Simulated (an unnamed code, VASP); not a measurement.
# BPO4 (borophosphate glass) in two plane-wave programs

One calculation is typed for both programs; each brings its own data sets. How far apart do they land? Of the first pair: The structure shown is the start of the unnamed-code relaxation below; VASP solves that cell, so the two are compared at the walk's first step.

Method: plane waves, with VASP 6.6.1 beside it; PBE, in the unnamed code.

## Step 1: Starting point

The cell holds 36 atoms: 6 P, 6 B and 24 O. Cell: a = 7.780 Å, b = 7.780 Å, c = 7.780 Å, α = 90.0°, β = 90.0°, γ = 90.0°. As first built, before any earlier steps moved the atoms or strained the cell (in the runner's words): kind borophosphate glass; units_of_the_quenched_model {'P2O5': 3, 'B2O3': 3}; melt_K 2200; rate_K_ps 20; atoms 36.

## Step 2: unnamed code: relaxation, PBE

The unnamed code runs on its PAW soft_1 files.

The two programs are compared at the cell with which this relaxation starts, whose forces are those of its first step.

File input.yaml:

```yaml
crystal:
  lattice:
    - [7.7805, 0.0, 0.0]
    - [0.0, 7.7805, 0.0]
    - [0.0, 0.0, 7.7805]
  atoms:
    - { symbol: P, position: [0.656496, 0.734155, 0.983901] }
    - { symbol: P, position: [0.068767, 0.907723, 0.144554] }
    - { symbol: P, position: [0.896948, 0.237568, 0.029588] }
    - { symbol: P, position: [0.137742, 0.585527, 0.685722] }
    - { symbol: P, position: [0.304841, 0.439291, 0.344737] }
    - { symbol: P, position: [0.401963, 0.944341, 0.356042] }
    - { symbol: B, position: [0.874317, 0.174351, 0.668974] }
    - { symbol: B, position: [0.119529, 0.555638, 0.03527] }
    - { symbol: B, position: [0.706275, 0.169563, 0.351902] }
    - { symbol: B, position: [0.788357, 0.584419, 0.653134] }
    - { symbol: B, position: [0.606198, 0.615217, 0.337605] }
    - { symbol: B, position: [0.146823, 0.953146, 0.619827] }
    - { symbol: O, position: [0.679977, 0.636564, 0.162512] }
    - { symbol: O, position: [0.262319, 0.928171, 0.210638] }
    - { symbol: O, position: [0.464206, 0.769645, 0.953928] }
    - { symbol: O, position: [0.229012, 0.535706, 0.186255] }
    - { symbol: O, position: [0.243355, 0.523305, 0.523219] }
    - { symbol: O, position: [0.113207, 0.784443, 0.67333] }
    - { symbol: O, position: [0.300857, 0.970856, 0.528988] }
    - { symbol: O, position: [0.721631, 0.637463, 0.812777] }
    - { symbol: O, position: [0.753129, 0.90719, 0.998797] }
    - { symbol: O, position: [0.032811, 0.085242, 0.049027] }
    - { symbol: O, position: [0.504076, 0.453815, 0.339083] }
    - { symbol: O, position: [0.031779, 0.085686, 0.656255] }
    - { symbol: O, position: [0.952664, 0.509604, 0.659651] }
    - { symbol: O, position: [0.783061, 0.22301, 0.197065] }
    - { symbol: O, position: [0.985195, 0.419948, 0.042065] }
    - { symbol: O, position: [0.77711, 0.195611, 0.517459] }
    - { symbol: O, position: [0.964376, 0.899519, 0.313161] }
    - { symbol: O, position: [0.053148, 0.734549, 0.041169] }
    - { symbol: O, position: [0.238451, 0.25432, 0.33866] }
    - { symbol: O, position: [0.483601, 0.759157, 0.362025] }
    - { symbol: O, position: [0.718001, 0.612806, 0.490596] }
    - { symbol: O, position: [0.826526, 0.225174, 0.837164] }
    - { symbol: O, position: [0.202671, 0.529892, 0.86511] }
    - { symbol: O, position: [0.5542, 0.072725, 0.338564] }
  symmetry: { detect: false }
kpoints:
  mp_grid: { grid: [2, 2, 2] }
scf:
  occupations: { method: fermi_dirac, width: 0.05 }
hamiltonian:
  xc: pbe
  pseudopotentials: { kind: paw, paw: { folder: soft_1 } }
output:
  forces: true
  stress: true
relax:
  f_tol: 0.04
  max_steps: 100
  escape_saddle: false
  cell: { stress_tol: 0.4, fix: [] }
```

Command:

```
dft run input.yaml --threads 4 --pin off --max-ram 14336MiB --backend cpu --events-out ev --progress --plain --runs-dir out
```

Numbers of over 12 decimals in the logs are rounded to 6 here.

The log of the run:

```text
Engine: dft, aarch64-unknown-linux-gnu
Pseudopotentials: kind: paw
Pseudopotential: P, paw, valence charge 5, recommended cutoff 420 eV (normal), soft_1/P.paw
Pseudopotential: B, paw, valence charge 3, recommended cutoff 420 eV (normal), soft_1/B.paw
Pseudopotential: O, paw, valence charge 6, recommended cutoff 420 eV (normal), soft_1/O.paw
Functional definition: PBE
  parameter kappa = 0.804
  parameter beta = 0.066725
  exchange = pbe_x(kappa = kappa, mu = beta*pi^2/3)
  correlation = pbe_c(beta = beta)
Crystal: 36 atoms, lattice volume = 471.002 Å³
Basis set: ecut = 420 eV, 9171 PW (Γ), exchange–correlation on 108×108×108 points (8 copies of the dense FFT grid, shifted against one another)
Bands: 132, of which v1, the nominal top of the filled ones, is band 96 counted from 1 (95 counted from 0)
Symmetry: 1 space group operations
k-points: 8
Non-local potential: P, projectors of the file, l = 0: 2, l = 1: 2, l = 2: 1
Non-local potential: B, projectors of the file, l = 0: 2, l = 1: 2, l = 2: 1
Non-local potential: O, projectors of the file, l = 0: 2, l = 1: 2, l = 2: 1
PAW form: soft (Blöchl's): semilocal exchange-correlation on the pseudo side does not see the compensation charge
PAW one-centre angular grid: P, 110 points (default); XC on 64 Gauss nodes
PAW one-centre angular grid: B, 110 points (default); XC on 64 Gauss nodes
PAW one-centre angular grid: O, 110 points (default); XC on 64 Gauss nodes
Initial density: superposition of atomic densities (chi_scale 0.1, normalization cell, long waves kept (reshape's long-wave potential 0.09 eV rms))
Initial wavefunctions: pseudopotential atomic-orbital guess
Functional: x = pbe(κ = 0.804, μ = 0.219515), c = pbe(β = 0.066725)
SCF iter   1: F=—  HF=-19116.968633 eV  |F-HF|=—  |Δ(HF+E_count)|=         —  Δρ=1.21e-1  dr2=6.41e1  ethr=3.10e-3  ⟨swp⟩=7.8  Hψ=5336  notcnv=0  defer=57
preconditioner: auto → Resta (q_TF=auto, 2.349 Å⁻¹)  ε∞=2.8  [insulator: Δε(μ)=5.427 eV  Ē_g=17.557 eV  σ=0.050 eV  W_gap=1.00  n_scr=92 (ndim 8)  ℏωp=23.7 eV  f_vac=0.165  D(μ)=0.00/eV (n_scr^D=0)  ε∞_Penn≈2.8]
SCF iter   2: F=—  HF=-19099.754911 eV  |F-HF|=—  |Δ(HF+E_count)|=    1.72e1  Δρ=4.27e-2  dr2=4.37e0  ethr=3.10e-3  ⟨swp⟩=4.8  Hψ=2667  notcnv=0  defer=226
SCF iter   3: F=—  HF=-19099.096107 eV  |F-HF|=—  |Δ(HF+E_count)|=   6.59e-1  Δρ=2.04e-2  dr2=1.38e0  ethr=2.28e-3  ⟨swp⟩=2.1  Hψ=1303  notcnv=0  defer=234
SCF iter   4: F=—  HF=-19098.978884 eV  |F-HF|=—  |Δ(HF+E_count)|=   1.17e-1  Δρ=9.27e-3  dr2=3.18e-1  ethr=7.17e-4  ⟨swp⟩=3.5  Hψ=1556  notcnv=0  defer=234
SCF iter   5: F=—  HF=-19098.917831 eV  |F-HF|=—  |Δ(HF+E_count)|=   6.11e-2  Δρ=1.94e-3  dr2=1.87e-2  ethr=1.66e-4  ⟨swp⟩=2.8  Hψ=1887  notcnv=0  defer=232
SCF iter   6: F=—  HF=-19098.923170 eV  |F-HF|=—  |Δ(HF+E_count)|=   5.34e-3  Δρ=9.39e-4  dr2=4.01e-3  ethr=9.75e-6  ⟨swp⟩=2.9  Hψ=1536  notcnv=0  defer=232
SCF iter   7: F=—  HF=-19098.923192 eV  |F-HF|=—  |Δ(HF+E_count)|=   2.17e-5  Δρ=4.01e-4  dr2=7.27e-4  ethr=2.09e-6  ⟨swp⟩=2.2  Hψ=1526  notcnv=0  defer=232
SCF iter   8: F=—  HF=-19098.923107 eV  |F-HF|=—  |Δ(HF+E_count)|=   8.45e-5  Δρ=1.14e-4  dr2=7.36e-5  ethr=3.78e-7  ⟨swp⟩=2.8  Hψ=1541  notcnv=0  defer=232
SCF iter   9: F=—  HF=-19098.923977 eV  |F-HF|=—  |Δ(HF+E_count)|=   8.69e-4  Δρ=9.55e-5  dr2=3.77e-5  ethr=3.83e-8  ⟨swp⟩=3.0  Hψ=1663  notcnv=0  defer=232
SCF iter  10: F=—  HF=-19098.923961 eV  |F-HF|=—  |Δ(HF+E_count)|=   1.56e-5  Δρ=1.97e-5  dr2=2.31e-6  ethr=1.96e-8  ⟨swp⟩=2.0  Hψ=1424  notcnv=0  defer=232
SCF iter  11: F=—  HF=-19098.923958 eV  |F-HF|=—  |Δ(HF+E_count)|=   3.17e-6  Δρ=9.29e-6  dr2=4.44e-7  ethr=1.20e-9  ⟨swp⟩=2.8  Hψ=1680  notcnv=0  defer=232
SCF iter  12: F=—  HF=-19098.923957 eV  |F-HF|=—  |Δ(HF+E_count)|=   5.38e-7  Δρ=5.63e-6  dr2=1.35e-7  ethr=5.21e-11  ⟨swp⟩=6.0  Hψ=3828  notcnv=0
SCF iter  13: F=-19098.923957 eV  HF=-19098.923957 eV  |F-HF|=1.73e-8  |Δ(HF+E_count)|=   7.94e-8  Δρ=2.19e-6  dr2=1.81e-8  ethr=5.21e-11  ⟨swp⟩=5.0  Hψ=3529  notcnv=0
SCF 1 converged in 13 iterations: F = -19098.923957 eV  dr2 = 1.81e-8
  greatest PAW one-centre occupation: 0.871 electrons in one spin orbital (limit 2), on the O atom at site 30 (counted from 0), in its partial waves of l = 0
relax step   1: F+E_penalty+E_count = -19098.92395713 eV  Δ(F+E_penalty+E_count) = +0.000e0 eV  max|allowed force component| = 5.162e0 eV/Å  Δτ_max = 0.0000 Å  P = -9.021 GPa  Ω = 471.002 Å³  (13 SCF iters, dr2 threshold 1.00e-7 eV, accepted)
Crystal: 36 atoms, lattice volume = 455.530 Å³
Basis set: ecut = 420 eV, 8891 PW (Γ), exchange–correlation on 108×108×108 points (8 copies of the dense FFT grid, shifted against one another)
Initial density: handed on by an earlier stage of this run
Initial wavefunctions: those handed on with the density
iter 1 solved again at ethr=5.52e-4 eV; its pass at ethr=3.10e-3 eV (dr2=1.06e0 eV) is discarded
[...]
Basis set: ecut = 420 eV, 8333 PW (Γ), exchange–correlation on 108×108×96 points (8 copies of the dense FFT grid, shifted against one another)
Initial wavefunctions: pseudopotential atomic-orbital guess (no wavefunctions were taken with the density)
iter 1 solved again at ethr=2.88e-7 eV; its pass at ethr=3.10e-3 eV (dr2=5.53e-4 eV) is discarded
[...]
SCF converged after 5 iterations
Free energy (F): -19105.331794 eV
Harris-Foulkes:  -19105.331794 eV  (|F-HF|=1.46e-9)
Internal energy: -19105.331794 eV  (E = F + TS)
E sigma→0 (E₀):  -19105.331794 eV
Fermi energy:    5.317386 eV
--- Per-component energies (eV) ---
  E_band       = -1068.964620
  E_kinetic    = 4849.017064
  E_local      = -14182.333948  (includes V_loc(G=0)·N_el)
  E_nonlocal   = 1484.214617
  E_hartree    = 5349.953510
  E_xc         = -2355.578491
  E_vxc        = -2794.212660  (∫ρ·V_xc dr)
  E_paw        = -7740.458189  (= ΣΔE_a)
  E_vpaw       = -1125.571949  (= ΣTr[D̂ρ^β])
  E_aug_tail   = 0.019133  (compensation charges beyond the density's cutoff)
  E_ewald      = -6510.165490
  E_smearing   = -0.000000  (= −TS)
  E_closure    = 0.000000  (closes the sum)
  Σ components = -19105.331794   (vs F -19105.331794, Δ=0.00e0)
--- Forces (eV/Å), atoms counted from 1 ---
  atom   1  P      0.00466396    -0.00199541     0.01246632
  atom   2  P     -0.01978722    -0.01013406    -0.00562297
  atom   3  P     -0.02155892    -0.00089026    -0.00563395
  atom   4  P      0.00991582     0.01631446    -0.00157496
  atom   5  P     -0.00962691     0.01827888    -0.00958393
  atom   6  P     -0.00730623     0.01637329    -0.01946861
  atom   7  B     -0.01720576    -0.00685812    -0.00504685
  atom   8  B      0.00137983    -0.00416282     0.00344465
  atom   9  B     -0.00111977     0.00912662    -0.00768808
  atom  10  B     -0.01766407    -0.00948889    -0.00355323
  atom  11  B      0.01437008    -0.00780064     0.00122382
  atom  12  B      0.02206339    -0.00982480    -0.00581325
  atom  13  O     -0.00026743     0.00270423    -0.00395713
  atom  14  O      0.01612031     0.00503494     0.00247542
  atom  15  O     -0.00205999    -0.00599654    -0.00586158
  atom  16  O     -0.00220782    -0.01464707     0.01453468
  atom  17  O      0.00219519    -0.02391681     0.00337611
  atom  18  O     -0.00718611    -0.01898183    -0.01832511
  atom  19  O     -0.00967364    -0.00760334     0.00420199
  atom  20  O     -0.00574612     0.00689895    -0.00740496
  atom  21  O     -0.00186310     0.01533079     0.00356580
  atom  22  O      0.01461111    -0.00034285    -0.00683978
  atom  23  O      0.00404003     0.00487491     0.00035523
  atom  24  O      0.00547076     0.00382212     0.00163787
[...]
atom  29  O     -0.00857916     0.00157371     0.00593332
  atom  30  O      0.00204964     0.00042187     0.00228097
  atom  31  O      0.00615313     0.01529997     0.00135058
  atom  32  O      0.00306023    -0.00222020     0.01691052
  atom  33  O      0.00064565    -0.00229888    -0.00251579
  atom  34  O      0.00998261     0.00112838     0.00377741
  atom  35  O      0.00507301     0.00959757     0.00756436
  atom  36  O     -0.00392917    -0.01127214     0.00316173
  max |Σ_I F_I| component: 3.10e-5 eV/Å
--- Stress (GPa, compression-positive) ---
        0.218858      -0.154001       0.123858
       -0.154007      -0.170920      -0.053759
        0.123859      -0.053757      -0.303708
  P = ⅓ Tr σ = -0.0853 GPa (-0.853 kbar)
--- Relaxed structure (31 steps of the walk, 26 accepted, 1 SCFs on fresh bases) ---
  F+E_penalty+E_count = -19105.33179428 eV   max|allowed force component| = 2.392e-2 eV/Å   (the final SCF, on the basis selected at the relaxed cell)
  cell:  # Å, volume = 425.8962 Å³
    - [8.059793, -0.161190, 0.264912]
    - [-0.161190, 7.646624, -0.173522]
    - [0.264912, -0.173522, 6.925835]
  atoms:
    - { symbol: P, position: [0.642313, 0.758503, 0.892900] }
    - { symbol: P, position: [0.101102, 0.906552, 0.187854] }
    - { symbol: P, position: [0.913431, 0.230327, 0.106554] }
    - { symbol: P, position: [0.114024, 0.589878, 0.657560] }
    - { symbol: P, position: [0.323134, 0.444331, 0.307118] }
    - { symbol: P, position: [0.402674, 0.955965, 0.381127] }
    - { symbol: B, position: [0.832559, 0.064527, 0.757911] }
    - { symbol: B, position: [0.110628, 0.554043, 0.051662] }
    - { symbol: B, position: [0.695499, 0.129686, 0.432970] }
    - { symbol: B, position: [0.792825, 0.587412, 0.581012] }
    - { symbol: B, position: [0.604995, 0.653857, 0.296876] }
    - { symbol: B, position: [0.099559, 0.952523, 0.590137] }
    - { symbol: O, position: [0.668487, 0.709645, 0.106690] }
    - { symbol: O, position: [0.297742, 0.932902, 0.188829] }
    - { symbol: O, position: [0.472291, 0.797725, 0.849263] }
    - { symbol: O, position: [0.258640, 0.562903, 0.154085] }
    - { symbol: O, position: [0.266002, 0.538949, 0.518389] }
    - { symbol: O, position: [0.104245, 0.786728, 0.693105] }
    - { symbol: O, position: [0.281513, 1.006997, 0.551611] }
    - { symbol: O, position: [0.716684, 0.591401, 0.765576] }
    - { symbol: O, position: [0.785495, 0.899461, 0.849382] }
    - { symbol: O, position: [0.043910, 0.071659, 0.083896] }
    - { symbol: O, position: [0.513539, 0.480521, 0.292816] }
    - { symbol: O, position: [0.00316044, 0.076865, 0.688287] }
    - { symbol: O, position: [0.955332, 0.513725, 0.564793] }
    - { symbol: O, position: [0.821681, 0.201706, 0.307369] }
    - { symbol: O, position: [0.989889, 0.416029, 0.131607] }
    - { symbol: O, position: [0.710956, 0.103915, 0.617529] }
    - { symbol: O, position: [1.027276, 0.901159, 0.395136] }
    - { symbol: O, position: [0.046799, 0.740303, 0.073579] }
    - { symbol: O, position: [0.260802, 0.261955, 0.300257] }
    - { symbol: O, position: [0.484835, 0.783552, 0.398023] }
    - { symbol: O, position: [0.742143, 0.638021, 0.415217] }
    - { symbol: O, position: [0.812018, 0.208846, 0.930109] }
    - { symbol: O, position: [0.143145, 0.505582, 0.847499] }
    - { symbol: O, position: [0.544294, 0.097183, 0.342025] }
```

Elapsed: 4.5 min, on 4 threads of Arm Neoverse V1, shared host; peak memory 1.6 GiB.

The column dr2 measures how far the density is from self-consistency, as an energy; F and HF (Harris–Foulkes) agree once it is small.

## Step 3: VASP: single point, PBE, start cell, pair 1

The same cell, functional, mesh and smearing now go to VASP, with its own data sets.

Lines of VASP's logs that name or quote its potential files are left out.

File INCAR:

```
SYSTEM = BPO4
PREC = Accurate
ENCUT = 520
EDIFF = 1E-06
NELM = 120
ISMEAR = -1
SIGMA = 0.05
LREAL = Auto
ALGO = Normal
GGA = PE
NBANDS = 124
LORBIT = 11
LWAVE = .FALSE.
LCHARG = .FALSE.
ISIF = 2
LASPH = .TRUE.
GGA_COMPAT = .FALSE.
EFERMI = MIDGAP
KPAR = 4
```

File POSCAR:

```
BPO4
1.0
    7.7805000000      0.0000000000      0.0000000000
    0.0000000000      7.7805000000      0.0000000000
    0.0000000000      0.0000000000      7.7805000000
P B O
6 6 24
Direct
    0.6564959835      0.7341550029      0.9839010346
    0.0687670458      0.9077230255      0.1445539490
    0.8969480111      0.2375680226      0.0295879442
    0.1377420474      0.5855270227      0.6857219973
    0.3048409485      0.4392910481      0.3447369706
    0.4019629844      0.9443409807      0.3560420281
    0.8743169462      0.1743510057      0.6689739734
    0.1195289506      0.5556379410      0.0352699698
    0.7062750466      0.1695630101      0.3519020628
    0.7883570465      0.5844189962      0.6531339888
    0.6061980593      0.6152170169      0.3376050382
    0.1468229548      0.9531459418      0.6198270034
    0.6799769938      0.6365639740      0.1625120494
    0.2623190026      0.9281709402      0.2106380053
    0.4642060279      0.7696450100      0.9539280252
    0.2290120172      0.5357060600      0.1862549965
    0.2433550543      0.5233050575      0.5232189448
    0.1132069918      0.7844430307      0.6733299916
    0.3008570143      0.9708559861      0.5289879828
    0.7216310006      0.6374630165      0.8127769424
    0.7531289763      0.9071900263      0.9987969925
    0.0328110019      0.0852419510      0.0490270548
    0.5040759591      0.4538150504      0.3390829638
    0.0317790630      0.0856860099      0.6562549965
    0.9526639676      0.5096040100      0.6596510507
    0.7830609858      0.2230099608      0.1970649701
    0.9851950389      0.4199479468      0.0420650344
    0.7771099544      0.1956109505      0.5174590322
    0.9643759398      0.8995190540      0.3131609794
    0.0531479982      0.7345489364      0.0411689480
    0.2384509993      0.2543200308      0.3386599833
    0.4836010539      0.7591569951      0.3620250627
    0.7180010282      0.6128059893      0.4905959771
    0.8265260587      0.2251739605      0.8371640640
    0.2026710366      0.5298920378      0.8651099544
    0.5541999871      0.0727250177      0.3385639740
```

File KPOINTS:

```
Automatic mesh
0
Gamma
2 2 2
0 0 0
```

PAW data sets: P, B and O (PBE family, release 64).

Command:

```
mpirun -np 4 vasp_std
```

The log of the run:

```text
[banner, memory and clock lines left out]
running    4 mpi-ranks, on    1 nodes
[...]
LDA part: xc-table for (Slater+PW92), standard interpolation
 POSCAR, INCAR and KPOINTS ok, starting setup
[...]
entering main loop
       N       E                     dE             d eps       ncg     rms          rms(c)
DAV:   1     0.133726328238E+04    0.13373E+04   -0.10164E+05  1984   0.144E+03
DAV:   2    -0.183450809383E+03   -0.15207E+04   -0.14717E+04  2404   0.345E+02
DAV:   3    -0.294061216173E+03   -0.11061E+03   -0.10970E+03  2392   0.980E+01
DAV:   4    -0.296063332683E+03   -0.20021E+01   -0.19926E+01  2400   0.138E+01
[...]
DAV:  16    -0.262391520661E+03    0.99156E-05   -0.89790E-06  2368   0.120E-02    0.601E-03
DAV:  17    -0.262391517876E+03    0.27848E-05   -0.32928E-06  1872   0.651E-03    0.283E-03
DAV:  18    -0.262391517474E+03    0.40269E-06   -0.39539E-07  1504   0.285E-03
   1 F= -.26239152E+03 E0= -.26239152E+03  d E =-.219859E-05
```

Hardware: 4 MPI ranks of Intel Xeon Platinum 8259CL at 2.50GHz (Skylake/Cascade Lake), shared host.

OUTCAR, selected parts (step 3):

```text
  Total      -14.0531859    -21.8824005    -46.8913458     -0.2761319     -2.9291984     -3.6077989
  in kB      -47.8038476    -74.4359995   -159.5073715     -0.9393006     -9.9640718    -12.2724249
  external PRESSURE =     -93.9157395 kB  Pullay stress =       0.0000000 kB

 POSITION                                       TOTAL-FORCE (eV/Angst)
 -----------------------------------------------------------------------------------
      5.10787      5.71209      7.65524        -3.426396      4.620601      0.593669
      0.53504      7.06254      1.12470        -3.832006     -2.349866      5.023823
      6.97870      1.84840      0.23021         1.425599      0.816339      0.738699
      1.07170      4.55569      5.33526        -0.920989      0.632508     -0.280810
      2.37181      3.41790      2.68223        -1.225437     -4.041507     -2.698934
      3.12747      7.34745      2.77018         0.519062     -2.868830      0.229120
      6.80262      1.35654      5.20495         1.004798     -1.754058     -1.452593
      0.93000      4.32314      0.27442         0.479877      0.562349      1.395012
      5.49517      1.31929      2.73797         0.665922     -0.990380      1.168034
      6.13381      4.54707      5.08171        -2.423948      2.066943     -0.888163
      4.71652      4.78670      2.62674         0.820926      1.003528     -0.572526
      1.14236      7.41595      4.82256        -1.138997      0.521499     -1.060077
      5.29056      4.95279      1.26443         1.062535     -1.449539      0.371719
      2.04097      7.22163      1.63887         1.854147      0.852154     -0.650915
[...]
-----------------------------------------------------------------------------------
    total drift:                               -0.010564     -0.020046     -0.013459

  FREE ENERGIE OF THE ION-ELECTRON SYSTEM (eV)
  ---------------------------------------------------
  free  energy   TOTEN  =      -262.3915174737 eV

  energy  without entropy=     -262.3915152751  energy(sigma->0) =     -262.39151637

[... 3 further parts left out ...]
[key lines of the parts left out:]
E-fermi :   3.1214
```

The run ends at a pressure of -9.39 GPa, with forces up to 6.7 eV/Å.

## Step 4: Comparison

Known differences besides the potentials themselves: the cutoff is 420 eV in the unnamed code and 520 eV in VASP (PREC = Accurate, projectors in real space). Total energies have different zeros and are not compared.

Forces on 9 of the 36 atoms, those with the largest forces and the largest differences (eV/Å; atoms numbered as in POSCAR):

| atom | unnamed code x, y, z | VASP x, y, z |
| --- | --- | --- |
| P1 | -3.497, 4.725, 0.622 | -3.426, 4.621, 0.594 |
| P2 | -3.948, -2.411, 5.162 | -3.832, -2.350, 5.024 |
| P5 | -1.241, -4.155, -2.726 | -1.225, -4.042, -2.699 |
| P6 | 0.499, -2.922, 0.233 | 0.519, -2.869, 0.229 |
| B10 | -2.402, 2.092, -0.875 | -2.424, 2.067, -0.888 |
| O20 | 1.147, -1.654, -1.510 | 1.100, -1.576, -1.349 |
| O27 | -1.890, -2.516, 0.004 | -1.898, -2.581, -0.009 |
| O32 | -1.836, 2.976, 0.601 | -1.848, 3.024, 0.596 |
| O36 | -0.605, 0.173, -0.130 | -0.725, 0.068, -0.111 |

The forces differ by 55 meV/Å r.m.s., which is 3.8 % of the r.m.s. force of 1.451 eV/Å (both taken over all components).

## Step 5: unnamed code: relaxation, PBE

This run makes the geometry at which the two programs are then compared. The cell compared in this pair holds 425.90 Å³, against 471.00 Å³ for the pair before.

The structure compared here is the end of the unnamed-code relaxation.

This is the run of step 2 again, met here at its other cell.

(Part 1 of 2 ends here.)

[Lines on the potential files, build, host, timing and source positions are cut from VASP's logs without a mark.]

[Logs are printed without paths, hosts, clocks, repeated set-up lines and the standing remarks that a program may print on its own settings, such as how far it seeks lower states.]

[Hosts, paths, dates, database ids (printed as entryN), source tags and the programs' standing remarks are cut or masked in the printed files.]

[VASP runs that did not converge can be left out without a line of their own.]
